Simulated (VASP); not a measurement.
Entries from a set of simulations; values are calculated unless marked as measured.

```xyz
6
Lattice="3.598 0.000 0.000 -1.799 3.116 0.000 0.000 0.000 27.302" Properties=species:S:1:pos:R:3 subject="A slab model of 1T-ZrS2 bilayer, AB" method="PBEsol with D3(BJ); plane waves and PAW (S, Zr_sv) (and 1 further level or step)" program="VASP 6.6.1" settings_of_one_run="PAW datasets (S, Zr_sv), PAW release PBE 64, 12×12×1 k-mesh, ENCUT 400 eV, ISMEAR -1, SIGMA 0.05 eV" notes="Values taken over the cell’s volume include its vacuum. Semilocal band edges put the ionisation potential too low and the gap too small." ionisation_potential_of_the_slab="6.27 eV" polarisability_per_area_of_the_slab_or_monolayer="0.769 Å"
S     1.799    1.039    9.332
S     0.000    2.077   12.254
S     0.000    0.000   15.047
S     1.799    1.039   17.969
Zr    0.000    0.000   10.795
Zr    0.000    2.077   16.507
```

Measured cost of this study's runs, whether or not they are used above (VASP, PBEsol+D3(BJ), ZrS2, 6 atoms, k-mesh 12×12×1), all on 2 MPI ranks of AMD EPYC 7R43 (Zen 3), shared host:

| run | cutoff | runs | wall time |
| --- | --- | --- | --- |
| cell relaxation | 400 eV | 1 | 13 min |
| SCF, bands and DOS | 340 eV | 1 | 1.9 min |
| SCF | 340 eV | 2 | 61 to 67 s each |

[Lines on the potential files, build, host, timing and source positions are cut from VASP's logs without a mark.]

[Logs are printed without paths, hosts, clocks, repeated set-up lines and the standing remarks that a program may print on its own settings, such as how far it seeks lower states.]

[Hosts, paths, dates, database ids (printed as entryN), source tags and the programs' standing remarks are cut or masked in the printed files.]

[In band tables of VASP the shares of atoms and orbitals are scaled to a sum of 1 inside the atoms' spheres.]

[Runs that stopped without an error message from VASP are left out.]
